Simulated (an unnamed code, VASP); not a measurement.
## Cross-check of HfTe2 between VASP and the unnamed code

One calculation is typed for both programs; each brings its own data sets. How far apart do they land? The cell is taken from a series of runs on this material, whose earlier steps may have relaxed, scaled, displaced or heated it; both programs get it as it stands.

Method: plane waves, with VASP 6.6.1 beside it; LDA, in the unnamed code.

## Step 1: The structure

The cell holds 3 atoms: 1 Hf and 2 Te. Cell: a = 3.802 Å, b = 3.917 Å, c = 31.000 Å, α = 90.0°, β = 90.0°, γ = 119.0°. Vacuum lies along c.

Coordinates:

```xyz
3
Lattice="3.8019 0.0000 0.0000 -1.9010 3.4243 0.0000 0.0000 0.0000 31.0000" Properties=species:S:1:pos:R:3
Hf    0.0000    2.3011   10.0000
Te    1.9010    1.1323   11.8089
Te    1.9010    1.1323    8.1911
```

## Step 2: VASP: zone-centre phonons, LDA

Second derivatives magnify differences that forces hide, and they need a tight electronic threshold.

Lines of VASP's logs that name or quote its potential files are left out.

Input file INCAR:

```
SYSTEM = HfTe2
PREC = Accurate
ENCUT = 500
EDIFF = 1E-08
NELM = 120
ISMEAR = 0
SIGMA = 0.02
LREAL = .FALSE.
ALGO = Normal
GGA = PW92
NBANDS = 17
LASPH = .TRUE.
LORBIT = 11
LWAVE = .FALSE.
LCHARG = .FALSE.
ISIF = 2
IBRION = 8
GGA_COMPAT = .FALSE.
EFERMI = MIDGAP
NELMDL = -8
KPAR = 2
```

Input file POSCAR:

```
HfTe2
1.0
    3.8019208911      0.0000000000      0.0000000000
   -1.9009604455      3.4242624780      0.0000000000
    0.0000000000      0.0000000000     31.0000000000
Hf Te
1 2
Direct
    0.3359966215      0.6719932431      0.3225806452
    0.6653350225      0.3306700451      0.3809312661
    0.6653350225      0.3306700451      0.2642300243
```

Input file KPOINTS:

```
Automatic mesh
0
Gamma
12 12 1
0 0 0
```

Potentials, in the order of the species: Hf_pv and Te (LDA family, release 64).

Command:

```
> mpirun -np 2 vasp_std
```

Numbers of over 12 decimals in the logs are rounded to 6 here.

Log:

```text
[banner, memory and clock lines left out]
running    2 mpi-ranks, on    1 nodes
 distrk:  each k-point on    1 cores,    2 groups
 distr:  one band on    1 cores,    1 groups

 POSCAR found type information on POSCAR HfTe
 POSCAR found :  2 types and       3 ions
|                                                                             |
|               ----> ADVICE to this user running VASP <----                  |
|                                                                             |
|     You enforced a specific xc type in the INCAR file but a different       |
|     [... a line on the potential file left out ...]
|     I HOPE YOU KNOW WHAT YOU ARE DOING!                                     |
|                                                                             |

 LDA part: xc-table for (Slater(with rela. corr.)+PW92), standard interpolation
 POSCAR, INCAR and KPOINTS ok, starting setup
 FFT: planning ... GRIDC
 FFT: planning ... GRID_SOFT
 FFT: planning ... GRID
 WAVECAR not read
 entering main loop
       N       E                     dE             d eps       ncg     rms          rms(c)
DAV:   1     0.930934458528E+02    0.93093E+02   -0.84515E+03  1846   0.858E+02
DAV:   2    -0.112693795070E+02   -0.10436E+03   -0.10249E+03  1956   0.148E+02
DAV:   3    -0.208600260440E+02   -0.95906E+01   -0.95434E+01  2183   0.444E+01
DAV:   4    -0.211068579160E+02   -0.24683E+00   -0.24656E+00  2369   0.795E+00
DAV:   5    -0.211095906977E+02   -0.27328E-02   -0.27316E-02  2318   0.902E-01
DAV:   6    -0.211096672252E+02   -0.76528E-04   -0.76524E-04  2387   0.107E-01
DAV:   7    -0.211096685169E+02   -0.12917E-05   -0.12916E-05  2269   0.151E-02
DAV:   8    -0.211096685547E+02   -0.37749E-07   -0.37676E-07  2434   0.200E-03    0.418E+01
DAV:   9    -0.201942588026E+02    0.91541E+00   -0.33132E+00  1611   0.754E+00    0.303E+01
DAV:  10    -0.201799174618E+02    0.14341E-01   -0.17817E+00  1807   0.640E+00    0.119E+01
DAV:  11    -0.200739695821E+02    0.10595E+00   -0.44314E-01  1759   0.294E+00    0.807E-01
DAV:  12    -0.200729988755E+02    0.97071E-03   -0.36601E-02  1938   0.904E-01    0.101E+00
DAV:  13    -0.200730689512E+02   -0.70076E-04   -0.59000E-03  1713   0.379E-01    0.358E-01
DAV:  14    -0.200730356282E+02    0.33323E-04   -0.92025E-04  1698   0.154E-01    0.266E-01
[...]
DAV:  27    -0.200737778238E+02   -0.49883E-06   -0.32971E-09  1624   0.269E-04    0.596E-04
DAV:  28    -0.200737789198E+02   -0.10960E-05   -0.15125E-08  1331   0.259E-04    0.491E-04
DAV:  29    -0.200737791622E+02   -0.24236E-06   -0.20103E-09  1520   0.217E-04    0.549E-04
DAV:  30    -0.200737793212E+02   -0.15905E-06   -0.15382E-10  1426   0.106E-04    0.428E-04
DAV:  31    -0.200737794381E+02   -0.11688E-06   -0.30185E-10  1438   0.960E-05    0.134E-04
DAV:  32    -0.200737794600E+02   -0.21863E-07    0.68374E-10  1264   0.460E-05    0.366E-05
DAV:  33    -0.200737794726E+02   -0.12652E-07    0.73431E-10  1183   0.306E-05    0.396E-05
DAV:  34    -0.200737794754E+02   -0.28324E-08    0.80869E-10   795   0.145E-05
   1 F= -.20073779E+02 E0= -.20073779E+02  d E =-.217720E-06
 Linear response reoptimize wavefunctions to high precision
DAV:   1    -0.200737794772E+02   -0.17935E-08    0.80761E-10  1322   0.100E-05
DAV:   2    -0.200737794773E+02   -0.37289E-10    0.81572E-10   788   0.347E-06
 Linear response DOF=           6
 Linear response progress:
  Degree of freedom:   1/  6
       N       E                     dE             d eps       ncg     rms          rms(c)
RMM:   1    -0.211312837661E+00   -0.21131E+00    0.47952E+00  2716   0.129E+01
RMM:   2    -0.220318771001E+00   -0.90059E-02   -0.38789E-02  3832   0.121E+00    0.605E-01
RMM:   3    -0.220082766158E+00    0.23600E-03   -0.23319E-03  5274   0.221E-01    0.282E-01
RMM:   4    -0.219814949178E+00    0.26782E-03   -0.23834E-04  5424   0.663E-02    0.175E-01
RMM:   5    -0.219607720985E+00    0.20723E-03   -0.45640E-05  5448   0.318E-02    0.243E-02
RMM:   6    -0.219582371750E+00    0.25349E-04   -0.75840E-06  5768   0.996E-03    0.578E-03
RMM:   7    -0.219580879242E+00    0.14925E-05   -0.23764E-06  5677   0.315E-03    0.360E-03
RMM:   8    -0.219579874121E+00    0.10051E-05    0.54290E-06  5876   0.119E-03    0.161E-03
RMM:   9    -0.219579146653E+00    0.72747E-06    0.16857E-06  5878   0.529E-04    0.943E-05
RMM:  10    -0.219578927010E+00    0.21964E-06    0.91492E-07  5942   0.235E-04    0.567E-05
RMM:  11    -0.219578897011E+00    0.29999E-07   -0.62692E-08  6050   0.123E-04    0.524E-05
RMM:  12    -0.219578844493E+00    0.52518E-07   -0.10302E-08  6092   0.678E-05    0.532E-05
RMM:  13    -0.219578836856E+00    0.76369E-08   -0.16577E-08  5648   0.391E-05    0.557E-05
 first order change of Fermi-energy   0.15932E-03
 force on displaced ion       1 direction 1 :  -5.610  -0.001   0.000
 Linear response progress:
  Degree of freedom:   2/  6
       N       E                     dE             d eps       ncg     rms          rms(c)
RMM:   1    -0.212841473720E+00   -0.21284E+00    0.47616E+00  1579   0.128E+01
RMM:   2    -0.221416439715E+00   -0.85750E-02   -0.39052E-02  2240   0.122E+00    0.569E-01
RMM:   3    -0.221186629284E+00    0.22981E-03   -0.22874E-03  3067   0.222E-01    0.271E-01
RMM:   4    -0.220932271885E+00    0.25436E-03   -0.19796E-04  3128   0.640E-02    0.169E-01
[...]
RMM:   3    -0.263186952682E+00    0.97678E-03   -0.33513E-03  3009   0.261E-01    0.210E-01
RMM:   4    -0.262828633667E+00    0.35832E-03   -0.41002E-04  3174   0.878E-02    0.166E-01
RMM:   5    -0.262614144419E+00    0.21449E-03   -0.84147E-05  3214   0.445E-02    0.910E-02
RMM:   6    -0.262505488303E+00    0.10866E-03   -0.42265E-05  2908   0.299E-02    0.801E-03
RMM:   7    -0.262514889032E+00   -0.94007E-05   -0.23596E-05  3269   0.100E-02    0.999E-03
RMM:   8    -0.262517729147E+00   -0.28401E-05    0.17456E-05  3376   0.443E-03    0.881E-03
RMM:   9    -0.262524169797E+00   -0.64407E-05    0.90170E-06  3075   0.341E-03    0.129E-03
RMM:  10    -0.262522926031E+00    0.12438E-05    0.57505E-06  3173   0.190E-03    0.162E-03
RMM:  11    -0.262522592796E+00    0.33323E-06    0.59977E-06  3360   0.101E-03    0.205E-04
RMM:  12    -0.262521470778E+00    0.11220E-05    0.34299E-06  2810   0.922E-04    0.155E-03
RMM:  13    -0.262521829705E+00   -0.35893E-06    0.26256E-06  3184   0.431E-04    0.104E-03
RMM:  14    -0.262521916118E+00   -0.86412E-07    0.12976E-06  3172   0.255E-04    0.605E-04
RMM:  15    -0.262521796744E+00    0.11937E-06    0.71132E-07  2935   0.222E-04    0.538E-05
RMM:  16    -0.262521728094E+00    0.68650E-07    0.78539E-07  3287   0.117E-04    0.150E-04
RMM:  17    -0.262521665108E+00    0.62986E-07    0.35305E-07  3230   0.796E-05    0.820E-05
RMM:  18    -0.262521622591E+00    0.42517E-07    0.18883E-07  3238   0.541E-05    0.206E-05
RMM:  19    -0.262521607246E+00    0.15346E-07    0.17998E-07  3134   0.347E-05    0.346E-05
RMM:  20    -0.262521622632E+00   -0.15386E-07    0.11666E-07  2904   0.259E-05    0.176E-05
RMM:  21    -0.262521620264E+00    0.23685E-08    0.98400E-08  2996   0.141E-05    0.167E-05
 first order change of Fermi-energy   0.63568E-04
 force on displaced ion       1 direction 3 :  -0.000  -0.003 -11.717
 Linear response progress:
  Degree of freedom:   4/  6
       N       E                     dE             d eps       ncg     rms          rms(c)
RMM:   1    -0.433359329750E-01   -0.43336E-01    0.41307E-02  6154   0.102E+00
RMM:   2    -0.442379057714E-01   -0.90197E-03   -0.20689E-03  4635   0.237E-01    0.262E-01
RMM:   3    -0.443331324305E-01   -0.95227E-04   -0.26021E-04  4330   0.850E-02    0.160E-01
RMM:   4    -0.445568241621E-01   -0.22369E-03   -0.10521E-04  4226   0.522E-02    0.802E-03
RMM:   5    -0.445423886994E-01    0.14435E-04   -0.55035E-06  4655   0.134E-02    0.487E-03
RMM:   6    -0.445310786886E-01    0.11310E-04   -0.69181E-07  4546   0.484E-03    0.279E-03
RMM:   7    -0.445287423194E-01    0.23364E-05   -0.35042E-08  4839   0.141E-03    0.136E-03
RMM:   8    -0.445285359929E-01    0.20633E-06    0.73542E-09  5015   0.423E-04    0.422E-04
RMM:   9    -0.445287986501E-01   -0.26266E-06   -0.37132E-09  4867   0.145E-04    0.114E-04
RMM:  10    -0.445288553531E-01   -0.56703E-07    0.11936E-09  4971   0.440E-05    0.272E-05
RMM:  11    -0.445288243620E-01    0.30991E-07    0.48317E-09  4785   0.136E-05    0.253E-05
RMM:  12    -0.445287974694E-01    0.26893E-07   -0.42953E-09  4424   0.877E-06    0.527E-06
RMM:  13    -0.445288007796E-01   -0.33102E-08    0.56294E-10  4758   0.310E-06    0.195E-06
 first order change of Fermi-energy  -0.15253E-04
 force on displaced ion       2 direction 1 :  -1.924   0.021  -0.001
 Linear response progress:
  Degree of freedom:   5/  6
       N       E                     dE             d eps       ncg     rms          rms(c)
RMM:   1    -0.442381071211E-01   -0.44238E-01    0.44550E-02  3572   0.102E+00
RMM:   2    -0.450187845221E-01   -0.78068E-03   -0.21989E-03  2679   0.243E-01    0.266E-01
RMM:   3    -0.451036084291E-01   -0.84824E-04   -0.27179E-04  2503   0.891E-02    0.165E-01
RMM:   4    -0.453135909212E-01   -0.20998E-03   -0.10345E-04  2445   0.531E-02    0.881E-03
RMM:   5    -0.452998186461E-01    0.13772E-04   -0.52781E-06  2681   0.134E-02    0.519E-03
RMM:   6    -0.452876876738E-01    0.12131E-04   -0.79241E-07  2622   0.485E-03    0.313E-03
RMM:   7    -0.452846728296E-01    0.30148E-05   -0.90394E-08  2843   0.145E-03    0.149E-03
RMM:   8    -0.452846371328E-01    0.35697E-07   -0.63066E-09  2974   0.464E-04    0.557E-04
RMM:   9    -0.452847393272E-01   -0.10219E-06   -0.26151E-09  2783   0.143E-04    0.116E-04
RMM:  10    -0.452848851624E-01   -0.14584E-06    0.98087E-11  2694   0.732E-05    0.362E-05
RMM:  11    -0.452848604310E-01    0.24731E-07    0.36582E-10  2743   0.236E-05    0.285E-05
RMM:  12    -0.452848265617E-01    0.33869E-07    0.68906E-10  2608   0.154E-05    0.969E-06
RMM:  13    -0.452848356901E-01   -0.91284E-08   -0.23207E-10  2617   0.112E-05    0.347E-06
 first order change of Fermi-energy  -0.34661E+00
 force on displaced ion       2 direction 2 :  -0.000  -2.516   0.216
 Linear response progress:
  Degree of freedom:   6/  6
       N       E                     dE             d eps       ncg     rms          rms(c)
RMM:   1    -0.802307052068E-01   -0.80231E-01    0.61628E-02  3514   0.107E+00
RMM:   2    -0.801213947565E-01    0.10931E-03   -0.24883E-03  2781   0.256E-01    0.420E-01
RMM:   3    -0.799063100708E-01    0.21508E-03   -0.50828E-04  2477   0.106E-01    0.236E-01
RMM:   4    -0.798564269003E-01    0.49883E-04   -0.13396E-04  2420   0.525E-02    0.726E-02
RMM:   5    -0.798465133838E-01    0.99135E-05   -0.26318E-05  2534   0.239E-02    0.152E-02
RMM:   6    -0.798383832170E-01    0.81302E-05   -0.16644E-06  2626   0.730E-03    0.812E-03
RMM:   7    -0.798349878761E-01    0.33953E-05   -0.51186E-07  2650   0.342E-03    0.247E-03
RMM:   8    -0.798365424508E-01   -0.15546E-05   -0.67890E-08  2616   0.125E-03    0.192E-03
RMM:   9    -0.798382739729E-01   -0.17315E-05   -0.49952E-08  2704   0.781E-04    0.534E-04
RMM:  10    -0.798388811940E-01   -0.60722E-06   -0.21568E-08  2594   0.397E-04    0.221E-04
RMM:  11    -0.798395587368E-01   -0.67754E-06   -0.17554E-08  2647   0.305E-04    0.970E-05
RMM:  12    -0.798405421068E-01   -0.98337E-06   -0.46182E-08  2686   0.411E-04    0.161E-04
RMM:  13    -0.798407322068E-01   -0.19010E-06   -0.76932E-09  2801   0.162E-04    0.625E-05
RMM:  14    -0.798409688110E-01   -0.23660E-06   -0.48877E-09  2743   0.118E-04    0.435E-05
RMM:  15    -0.798410442546E-01   -0.75444E-07   -0.57083E-09  2822   0.121E-04    0.919E-05
RMM:  16    -0.798410383443E-01    0.59103E-08   -0.15961E-09  2786   0.205E-05    0.499E-05
 first order change of Fermi-energy   0.95234E+00
 force on displaced ion       2 direction 3 :   0.000   0.255  -8.880
 Linear response finished
```

Parts of OUTCAR (step 2):

```text
ion  position               nearest neighbor table
   1  0.336  0.672  0.323-   2 2.87   3 2.87   2 2.87   3 2.87   2 2.89   3 2.89
   2  0.665  0.331  0.381-   1 2.87   1 2.87   1 2.89   3 3.62
   3  0.665  0.331  0.264-   1 2.87   1 2.87   1 2.89   2 3.62

  LATTYP: Found a base centered orthorhombic cell.
 ALAT       =     3.8019208911
 B/A-ratio  =     1.8013328399
 C/A-ratio  =     8.1537730237

 Subroutine GETGRP returns: Found  4 space group operations
 (whereof  2 operations were pure point group operations)

The static configuration has the point symmetry C_1h.
 The point group associated with its full space group is C_2v.

 Found     43 irreducible k-points:

   k-points           NKPTS =     43   k-points in BZ     NKDIM =     43   number of bands    NBANDS=     17

   dimension x,y,z NGX =    28 NGY =   30 NGZ =  240
   dimension x,y,z NGXF=    56 NGYF=   60 NGZF=  480

   ENCUT  =  500.0 eV  36.75 Ry    6.06 a.u.   6.93  7.14 56.52*2*pi/ulx,y,z

   NELECT =      22.0000    total number of electrons

 k-points in reciprocal lattice and weights: Automatic mesh
   0.00000000  0.00000000  0.00000000       0.007
   0.08333333 -0.00000000  0.00000000       0.028
   0.16666667 -0.00000000  0.00000000       0.028
   0.25000000 -0.00000000  0.00000000       0.028
   0.33333333  0.00000000  0.00000000       0.028
   0.41666667 -0.00000000  0.00000000       0.028
   0.50000000 -0.00000000  0.00000000       0.014
   0.00000000  0.08333333  0.00000000       0.014
   0.08333333  0.08333333  0.00000000       0.028
[...]
0.16666667  0.41666667  0.00000000       0.014
   0.00000000  0.50000000  0.00000000       0.007

 average (electrostatic) potential at core
       1 -46.2583       2 -97.4802       3 -97.4802

  Total       -0.6407643     -2.0179521      0.0403553     -0.0000000      0.0000000      0.0000000
  in kB       -2.5437655     -8.0110531      0.1602060     -0.0000000      0.0000000      0.0000000
  external PRESSURE =      -3.4648709 kB  Pullay stress =       0.0000000 kB

  energy-cutoff  :      500.00
  volume of cell :      403.58
      direct lattice vectors                 reciprocal lattice vectors
     3.801920891  0.000000000  0.000000000     0.263024936  0.146016844  0.000000000
    -1.900960445  3.424262478  0.000000000     0.000000000  0.292033688  0.000000000
     0.000000000  0.000000000 31.000000000     0.000000000  0.000000000  0.032258065

 POSITION                                       TOTAL-FORCE (eV/Angst)
 -----------------------------------------------------------------------------------
     -0.00000      2.30108     10.00000         0.000000      0.002064      0.000000
      1.90096      1.13230     11.80887        -0.000000     -0.001032      0.012822
      1.90096      1.13230      8.19113        -0.000000     -0.001032     -0.012822
 -----------------------------------------------------------------------------------
    total drift:                                0.000001      0.000062     -0.000015

 Eigenvectors and eigenvalues of the dynamical matrix
 ----------------------------------------------------

   1 f  =    5.223466 THz    32.820005 2PiTHz  174.236070 cm-1    21.602510 meV
             X         Y         Z           dx          dy          dz
     -0.000000  2.301081 10.000000     0.000000   -0.000000   -0.766790
      1.900960  1.132301 11.808869    -0.000000   -0.021020    0.453404
      1.900960  1.132301  8.191131     0.000000    0.021020    0.453404

   2 f  =    4.782160 THz    30.047195 2PiTHz  159.515676 cm-1    19.777414 meV
             X         Y         Z           dx          dy          dz
     -0.000000  2.301081 10.000000     0.000000    0.078930   -0.000000
      1.900960  1.132301 11.808869    -0.000000   -0.046571    0.703361
      1.900960  1.132301  8.191131    -0.000000   -0.046571   -0.703361

   3 f  =    4.021292 THz    25.266525 2PiTHz  134.135875 cm-1    16.630721 meV
             X         Y         Z           dx          dy          dz
     -0.000000  2.301081 10.000000     0.000000    0.762728    0.000000
      1.900960  1.132301 11.808869    -0.000000   -0.451485   -0.072690
      1.900960  1.132301  8.191131    -0.000000   -0.451485    0.072690

   4 f  =    3.614128 THz    22.708238 2PiTHz  120.554344 cm-1    14.946827 meV
             X         Y         Z           dx          dy          dz
     -0.000000  2.301081 10.000000     0.766897   -0.000000    0.000000
      1.900960  1.132301 11.808869    -0.453800    0.000000    0.000000
      1.900960  1.132301  8.191131    -0.453800    0.000000   -0.000000

   5 f  =    1.709686 THz    10.742276 2PiTHz   57.028999 cm-1     7.070692 meV
             X         Y         Z           dx          dy          dz
     -0.000000  2.301081 10.000000     0.000000   -0.000000   -0.023197
      1.900960  1.132301 11.808869     0.000000    0.706794    0.013152
      1.900960  1.132301  8.191131    -0.000000   -0.706794    0.013152

   6 f  =    1.410414 THz     8.861895 2PiTHz   47.046360 cm-1     5.833003 meV
             X         Y         Z           dx          dy          dz
     -0.000000  2.301081 10.000000     0.000000    0.000000   -0.000000
      1.900960  1.132301 11.808869    -0.707107    0.000000    0.000000
      1.900960  1.132301  8.191131     0.707107   -0.000000    0.000000

   7 f/i=    0.001080 THz     0.006788 2PiTHz    0.036039 cm-1     0.004468 meV
             X         Y         Z           dx          dy          dz
     -0.000000  2.301081 10.000000    -0.000000   -0.000000    0.641479
      1.900960  1.132301 11.808869    -0.000000    0.000433    0.542450
      1.900960  1.132301  8.191131    -0.000000   -0.000433    0.542450

   8 f/i=    0.001127 THz     0.007082 2PiTHz    0.037598 cm-1     0.004662 meV
             X         Y         Z           dx          dy          dz
     -0.000000  2.301081 10.000000     0.641770    0.000000    0.000000
      1.900960  1.132301 11.808869     0.542278    0.000000    0.000000
      1.900960  1.132301  8.191131     0.542278    0.000000    0.000000

   9 f/i=    0.001990 THz     0.012507 2PiTHz    0.066396 cm-1     0.008232 meV
             X         Y         Z           dx          dy          dz
     -0.000000  2.301081 10.000000    -0.000000    0.641884    0.000000
      1.900960  1.132301 11.808869    -0.000000    0.542210   -0.000115
      1.900960  1.132301  8.191131    -0.000000    0.542210    0.000115

 ELASTIC MODULI CONTR FROM IONIC RELAXATION (kBar)
 Direction    XX          YY          ZZ          XY          YZ          ZX
 --------------------------------------------------------------------------------
 XX         -41.4792    -16.6738    -90.3078     -0.0000      0.0000      0.0000
 YY         -16.6738    -34.3772    -92.1231     -0.0000     -0.0000     -0.0000
 ZZ         -90.3078    -92.1231   -309.2106     -0.0000      0.0000     -0.0000
 XY          -0.0000     -0.0000     -0.0000    -23.4467      0.0000      0.0000
 YZ           0.0000     -0.0000      0.0000      0.0000    -36.9825     -0.0000
 ZX           0.0000     -0.0000     -0.0000     -0.0000     -0.0000    -21.5477
 --------------------------------------------------------------------------------
```

(Continued in part 2 of 2.)

[Lines on the potential files, build, host, timing and source positions are cut from VASP's logs without a mark.]

[Logs are printed without paths, hosts, clocks, repeated set-up lines and the standing remarks that a program may print on its own settings, such as how far it seeks lower states.]

[Hosts, paths, dates, database ids (printed as entryN), source tags and the programs' standing remarks are cut or masked in the printed files.]

[VASP runs that did not converge can be left out without a line of their own.]
